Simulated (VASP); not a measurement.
Data:

```yaml
crystal:
  lattice:
    - [0.00000, 3.29904, 3.29904]
    - [3.29904, 0.00000, 3.29904]
    - [3.29904, 3.29904, 0.00000]
  atoms:
    - { symbol: Sr, position: [0.00000, 0.00000, 0.00000] }
    - { symbol: Te, position: [0.50000, 0.50000, 0.50000] }
```

All values below come from PBE GGA with D3 dispersion (zero damping), VASP's PBE PAW potentials (set 64) (plane waves; VASP). Numerical set-up: 520 eV cut-off, 7×7×7 Γ-centred mesh, Gaussian smearing of 0.050 eV, potentials Sr_sv Te.

### Question
The job: SrTe (rock salt), 2 atoms, PBE-D3 (zero damping), static run, 520 eV, 7×7×7 Γ-centred mesh. Roughly how much core time does it take on a busy server core?

### Answer
About 10 core-seconds (one run on a shared machine, a rough figure). It had 20 irreducible k-points, 12 bands, up to 1948 plane waves and 13 electronic steps.

The compound is SrTe in the rock salt structure. This cell is one point of a volume scan, at 0.97 of the reference volume.
